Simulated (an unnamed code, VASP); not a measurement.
## SiC in two plane-wave programs

Wanted: the spread between two codes on one cell, functional and k mesh. The cell is generated by rule, not measured, and may not be a known phase. The cell is taken from a series of runs on this material, whose earlier steps may have relaxed, scaled, displaced or heated it; both programs get it as it stands.

Method: plane waves, with VASP 6.6.1 beside it; PBEsol, in the unnamed code.

The structure was built from a prototype and need not be the compound's stable phase.

### 1. Set-up

Symmetry: Pm-3m, No. 221, cubic system. Conventional cell: a = 2.622 Å, b = 2.622 Å, c = 2.622 Å, α = 90.00°, β = 90.00°, γ = 90.00°. Nearest to Si lie 8 C at 2.27 Å. C has 8 Si at 2.27 Å nearest. Farther neighbours are not listed.

### 2. The unnamed code: zone-centre phonons, PBEsol

Unnamed-code runs on norm-conserving files, of PseudoDojo where its log says so.

Second derivatives magnify differences that forces hide, and they need a tight electronic threshold.

input.yaml

```yaml
crystal:
  lattice:
    - [2.6224102767, 0.0, 0.0]
    - [0.0, 2.6224102767, 0.0]
    - [0.0, 0.0, 2.6224102767]
  atoms:
    - { symbol: Si, position: [0.0, 0.0, 0.0] }
    - { symbol: C, position: [0.5, 0.5, 0.5] }
kpoints:
  mp_grid: { grid: [16, 16, 16] }
hamiltonian:
  xc: pbesol
  pseudopotentials: { kind: nc }
scf:
  occupations: { method: methfessel_paxton, width: 0.2 }
output:
  eigenvalues: true
phonons:
  method: dfpt
  qmesh: [4, 4, 4]
  temperatures: { t_max: 1000, t_step: 50 }
  qpath:
    path:
      - [[0.0, 0.0, 0.0], [0.0, 0.5, 0.0], [0.5, 0.5, 0.0], [0.0, 0.0, 0.0], [0.5, 0.5, 0.5], [0.0, 0.5, 0.0]]
      - [[0.5, 0.5, 0.5], [0.5, 0.5, 0.0]]
    npoints: 10
```

On the command line:

```bash
> dft run input.yaml --threads 4 --pin off --max-ram 10240MiB --backend cpu --events-out ev --progress --plain --runs-dir out
```

Numbers of over 12 decimals in the logs are rounded to 6 here.

The log of the run:

```text
Engine: dft, aarch64-unknown-linux-gnu
Pseudopotentials: kind: nc
Pseudopotential: Si, nc, valence charge 4, recommended cutoff 489.804952 eV (normal), Si.nc.paw (PseudoDojo's, or run here from an input of PseudoDojo's: the run reads no file of this project's for it)
Pseudopotential: C, nc, valence charge 4, recommended cutoff 1115.666836 eV (normal), C.nc.paw (PseudoDojo's, or run here from an input of PseudoDojo's: the run reads no file of this project's for it)
Functional definition: PBEsol
  exchange = pbesol_x
  correlation = pbesol_c
Crystal: 2 atoms, lattice volume = 18.034 Å³
Basis set: ecut = 1115.666836 eV, 1551 PW (Γ), exchange–correlation on 60×60×60 points (8 copies of the dense FFT grid, shifted against one another)
Bands: 8, of which v1, the nominal top of the filled ones, is band 4 counted from 1 (3 counted from 0)
Symmetry: 48 space group operations
k-points: 165 of 4096
Non-local potential: Si, projectors of the file, l = 0: 2, l = 1: 2, l = 2: 2
Non-local potential: C, projectors of the file, l = 0: 2, l = 1: 2
Initial density: superposition of atomic densities (chi_scale 0.1, normalization cell, long waves kept (reshape's long-wave potential 0.00 eV rms))
Initial wavefunctions: pseudopotential atomic-orbital guess
Functional: x = pbesol(κ = 0.804, μ = 0.123457), c = pbesol(β = 0.046)
SCF iter   1: F=—  HF=-275.370358 eV  |F-HF|=—  |Δ(HF+E_count)|=         —  Δρ=6.22e-2  dr2=9.84e-1  ethr=3.10e-3  ⟨swp⟩=5.2  Hψ=9663  notcnv=0
preconditioner: auto → none  [metal: Δε(μ)=0.024 eV  Ē_g=12.789 eV  σ=0.200 eV  W_gap=0.10  n_scr=0 (ndim 8)  ℏωp=24.7 eV  f_vac=0.000  D(μ)=0.95/eV (n_scr^D=6)]
SCF iter   2: F=—  HF=-275.155573 eV  |F-HF|=—  |Δ(HF+E_count)|=   2.15e-1  S|Δr|=    0.00e0  Δρ=3.51e-2  dr2=2.23e-1  ethr=3.10e-3  ⟨swp⟩=5.4  Hψ=16663  notcnv=0
automatic band count: the SCF goes on with 12 bands, as 8 were too few: they end inside the smearing window of the response
SCF iter   3: F=—  HF=-275.095750 eV  |F-HF|=—  |Δ(HF+E_count)|=   5.98e-2  S|Δr|=    0.00e0  Δρ=9.32e-3  dr2=8.59e-3  ethr=2.79e-3  ⟨swp⟩=1.5  Hψ=3515  notcnv=0  defer=143
SCF iter   4: F=—  HF=-275.093229 eV  |F-HF|=—  |Δ(HF+E_count)|=   2.52e-3  S|Δr|=    0.00e0  Δρ=5.86e-4  dr2=3.40e-5  ethr=1.07e-4  ⟨swp⟩=2.0  Hψ=2212  notcnv=0  defer=143
SCF iter   5: F=—  HF=-275.093223 eV  |F-HF|=—  |Δ(HF+E_count)|=   6.32e-6  S|Δr|=    0.00e0  Δρ=1.13e-4  dr2=1.09e-6  ethr=4.25e-7  ⟨swp⟩=2.2  Hψ=2190  notcnv=0  defer=143
SCF iter   6: F=—  HF=-275.093223 eV  |F-HF|=—  |Δ(HF+E_count)|=   5.27e-7  S|Δr|=    0.00e0  Δρ=1.77e-5  dr2=2.57e-8  ethr=1.37e-8  ⟨swp⟩=1.3  Hψ=1649  notcnv=0  defer=143
SCF iter   7: F=—  HF=-275.093223 eV  |F-HF|=—  |Δ(HF+E_count)|=   1.91e-9  S|Δr|=    0.00e0  Δρ=1.45e-6  dr2=1.66e-10  ethr=3.21e-10  ⟨swp⟩=1.7  Hψ=1851  notcnv=0  defer=143
SCF iter   8: F=-275.093223 eV  HF=-275.093223 eV  |F-HF|=1.71e-13  |Δ(HF+E_count)|=  7.96e-12  S|Δr|=    0.00e0  Δρ=5.78e-8  dr2=2.53e-13  ethr=1.00e-12  ⟨swp⟩=10.0  Hψ=9549  notcnv=0
SCF 1 converged in 8 iterations: F = -275.093223 eV  dr2 = 2.53e-13
Initial density: read from a saved state, or passed on in memory by an earlier SCF of this step, an earlier step, the calling program or the single point that the run made first
iter 1 solved again at ethr=2.76e-9 eV; its pass at ethr=3.10e-3 eV (dr2=2.20e-7 eV) is discarded
SCF iter   1: F=—  HF=-275.093223 eV  |F-HF|=—  |Δ(HF+E_count)|=         —  Δρ=1.02e-7  dr2=1.44e-12  ethr=2.76e-9  ⟨swp⟩=3.4  Hψ=14310  notcnv=0
eigensolver tolerance schedule: the retry pair's looser diagonalisation over-reported the residual by 152723.01 of it (diagonalisation noise at 0.16 of the residual, at the tolerance the schedule requests for it); recorded, not acted on — ethr = c·dr2/N_el stays at c = 1.0e-1
preconditioner: auto → none  [metal: Δε(μ)=0.011 eV  Ē_g=12.592 eV  σ=0.200 eV  W_gap=0.05  n_scr=0 (ndim 8)  ℏωp=24.7 eV  f_vac=0.000  D(μ)=0.93/eV (n_scr^D=6)]
SCF iter   2: F=-275.093223 eV  HF=-275.093223 eV  |F-HF|=5.68e-13  |Δ(HF+E_count)|=   1.20e-8  S|Δr|=    0.00e0  Δρ=5.90e-8  dr2=7.82e-13  ethr=1.00e-12  ⟨swp⟩=4.8  Hψ=5889  notcnv=0
SCF 2 converged in 2 iterations: F = -275.093223 eV  dr2 = 7.82e-13
phonons: the bands overlap, so this run is a metal and interpolates without the dipole-dipole term. If the crystal is really an insulator or semiconductor, its LO-TO splitting is missing
NSCF: frozen V_eff on 165 k-points
NSCF: frozen V_eff on 405 k-points
DFPT response loops at q = (0, 0, 0) (fractional): preconditioner auto → Kerker (q_TF=auto, 2.383 Å⁻¹) (partly filled bands, converged f_vac=0.000); β = 1.00, the filter's whole step (`scf.mixing.beta` (0.50) is not read by the response loops under this deck's `scf.mixing.preconditioner`; to damp them name `kerker` or `kerker_dos`, under which they read `scf.mixing.beta`, and type it under 1.00, their step now; both keys bind the ground state too); Broyden in place of MSR1
NSCF: frozen V_eff on 2592 k-points
DFPT response loops at q = (0, 0, 0.25) (fractional): mixed as the last ones told, above
NSCF: frozen V_eff on 1458 k-points
DFPT response loops at q = (0, 0, -0.5) (fractional): mixed as the last ones told, above
NSCF: frozen V_eff on 4608 k-points
DFPT response loops at q = (0, 0.25, 0.25) (fractional): mixed as the last ones told, above
NSCF: frozen V_eff on 2592 k-points
DFPT response loops at q = (0, 0.25, -0.5) (fractional): mixed as the last ones told, above
NSCF: frozen V_eff on 1458 k-points
DFPT response loops at q = (0, -0.5, -0.5) (fractional): mixed as the last ones told, above
NSCF: frozen V_eff on 4352 k-points
DFPT response loops at q = (0.25, 0.25, 0.25) (fractional): mixed as the last ones told, above
NSCF: frozen V_eff on 4608 k-points
DFPT response loops at q = (0.25, 0.25, -0.5) (fractional): mixed as the last ones told, above
NSCF: frozen V_eff on 2592 k-points
DFPT response loops at q = (0.25, -0.5, -0.5) (fractional): mixed as the last ones told, above
NSCF: frozen V_eff on 810 k-points
DFPT response loops at q = (-0.5, -0.5, -0.5) (fractional): mixed as the last ones told, above
SCF converged after 8 iterations
Stability not checked: this state was not tested for a lower state beside it, because cold or Methfessel-Paxton smearing, or corrected tetrahedra, fill the levels in a way that the test cannot read (fill_not_monotonic; see scf.lower_state_search)
Free energy (F): -275.093223 eV
Harris-Foulkes:  -275.093223 eV  (|F-HF|=1.71e-13)
Internal energy: -275.092049 eV  (E = F + TS)
E sigma→0 (E₀):  -275.092929 eV
Entropy (-TS):   -0.001173 eV (-0.587 meV/atom)
Fermi energy:    13.064412 eV
--- Per-component energies (eV) ---
  E_band       = 50.270005
  E_kinetic    = 149.154753
  E_local      = -31.700370  (includes V_loc(G=0)·N_el)
  E_nonlocal   = 13.233321
  E_hartree    = 13.881687
  E_xc         = -99.933154
  E_vxc        = -108.181072  (∫ρ·V_xc dr)
  E_ewald      = -319.728286
  E_smearing   = -0.001173  (= −TS)
  E_closure    = -0.000000  (closes the sum)
  Σ components = -275.093223   (vs F -275.093223, Δ=0.00e0)
--- Band table (eV; the first three rows and the last of 165) ---
  k-point 0: bands = [-4.7257, 11.9113, 11.9113, 11.9113, 14.8586, 17.9244, 17.9244, 26.0528, ... 4 higher]
  k-point 1: bands = [-4.6493, 11.1151, 11.9668, 11.9668, 15.1663, 18.0013, 18.4862, 25.8531, ... 4 higher]
  k-point 2: bands = [-4.4204, 9.5365, 12.1306, 12.1306, 15.5807, 18.2304, 19.7869, 25.2822, ... 4 higher]
  k-point 164: bands = [6.1278, 8.5139, 8.5139, 8.5139, 11.4442, 11.4442, 11.4442, 13.9515, ... 4 higher]
--- Phonons (Γ-DFPT): 2 representative perturbations + reference (Σ response iterations 5) ---
  ASR residual: 2.384e-5 → 0.000e0 eV/Å²; symmetrization residual: 8.596e-8 eV/Å²
  ASR residual per site (eV/Å²): 2.38e-5 1.19e-5
  Γ frequencies (cm⁻¹): -343.03 -343.03 -343.03 0.00 0.00 0.00
--- Phonons (arbitrary-q DFPT): 10 irreducible q on the 4×4×4 mesh ---
  q = [0.0000, 0.0000, 0.0000] (star 1, of the zone-centre solve; hermiticity 4.72e-8, symmetrization 1.95e-15): -343.03 -343.03 -343.03 0.00 0.00 0.00
  q = [0.0000, 0.0000, 0.2500] (star 6, 4 solved perturbations in 4032 linear systems a pass and spin channel, the states on 1296 of 4096 k-point pairs; hermiticity 2.40e-7, symmetrization 6.78e-14, the responses' own estimated error 7.0e-5 eV/Å²): -366.41 -366.41 -176.52 -129.81 -129.81 248.44
  q = [0.0000, 0.0000, -0.5000] (star 3, 4 solved perturbations in 2268 linear systems a pass and spin channel, the states on 729 of 4096 k-point pairs; hermiticity 1.83e-14, symmetrization 7.97e-14, the responses' own estimated error 5.2e-5 eV/Å²): -445.01 -445.01 -186.81 -186.81 194.72 291.20
  q = [0.0000, 0.2500, 0.2500] (star 12, 4 solved perturbations in 7056 linear systems a pass and spin channel, the states on 2304 of 4096 k-point pairs; hermiticity 2.84e-8, symmetrization 8.32e-14, the responses' own estimated error 3.6e-5 eV/Å²): -441.53 -313.44 -251.76 -182.16 185.02 230.45
  q = [0.0000, 0.2500, -0.5000] (star 12, 6 solved perturbations on 1296 of 4096 k-point pairs; hermiticity 2.19e-7, symmetrization 1.99e-15, the responses' own estimated error 4.4e-5 eV/Å²): -590.34 -288.42 -218.47 77.84 250.35 299.25
  q = [0.0000, -0.5000, -0.5000] (star 3, 4 solved perturbations in 2268 linear systems a pass and spin channel, the states on 729 of 4096 k-point pairs; hermiticity 1.67e-7, symmetrization 2.04e-14, the responses' own estimated error 3.1e-5 eV/Å²): -794.66 -243.41 -60.04 -60.04 327.43 327.43
  q = [0.2500, 0.2500, 0.2500] (star 8, 2 solved perturbations on 2176 of 4096 k-point pairs; hermiticity 3.27e-7, symmetrization 1.32e-13, the responses' own estimated error 3.9e-5 eV/Å²): -512.57 -257.80 -257.80 179.78 179.78 189.24
  q = [0.2500, 0.2500, -0.5000] (star 12, 4 solved perturbations in 7056 linear systems a pass and spin channel, the states on 2304 of 4096 k-point pairs; hermiticity 2.90e-7, symmetrization 2.57e-14, the responses' own estimated error 3.5e-5 eV/Å²): -479.71 -198.08 -26.30 112.04 270.77 303.65
  q = [0.2500, -0.5000, -0.5000] (star 6, 4 solved perturbations in 4032 linear systems a pass and spin channel, the states on 1296 of 4096 k-point pairs; hermiticity 1.60e-8, symmetrization 6.51e-14, the responses' own estimated error 3.1e-5 eV/Å²): -393.15 91.15 188.23 188.23 320.67 320.67
  q = [-0.5000, -0.5000, -0.5000] (star 1, 2 solved perturbations on 405 of 4096 k-point pairs; hermiticity 1.50e-14, symmetrization 1.50e-13, the responses' own estimated error 2.9e-5 eV/Å²): 259.48 259.48 259.48 428.80 428.80 428.80
  sum rule: each row above includes the acoustic sum rule's correction from the zone centre's row sums; it moved no ω² by more than (0.52 cm⁻¹)²
  mesh force constants: q→R imaginary residual 3.10e-18; ASR residual 2.384e-5 → 0.000e0 eV/Å²; symmetrization residual 3.553e-15 eV/Å²
  interpolated dispersion: 62 rows × 6 modes
  density of states and harmonic sums: on the 24×24×24 q-mesh, interpolated from the force constants of a 4×4×4 supercell (no non-analytic term)
  largest difference from the sums on the solved wave vectors: F 8.65e-3 eV, S 1.15e-5 and C_V 5.31e-6 eV/K
  zero-point energy: 0.036235 eV/cell   skipped modes (ω ≤ 0): 1485, of them read as no rigid motion or as one in doubt: 1482 (3.329e0 modes/cell left out, lowest -794.66 cm⁻¹)   left out of the sums: 5.55e-1 of the cell's modes: C_V's classical limit lies that fraction below 3 k_B per atom; for a crystal, a wire or a layer, F and S can be off by more, and a phonons.interpolated_qmesh denser along its periods is the remedy for the sampling
```

Elapsed: 3.8 min, on 4 threads of Arm Neoverse V1, shared host; peak memory 3.5 GiB.

The column dr2 measures how far the density is from self-consistency, as an energy; F and HF (Harris–Foulkes) agree once it is small.

(Part 1 of 2 ends here.)

[Lines on the potential files, build, host, timing and source positions are cut from VASP's logs without a mark.]

[Logs are printed without paths, hosts, clocks, repeated set-up lines and the standing remarks that a program may print on its own settings, such as how far it seeks lower states.]

[Hosts, paths, dates, database ids (printed as entryN), source tags and the programs' standing remarks are cut or masked in the printed files.]

[VASP runs that did not converge can be left out without a line of their own.]
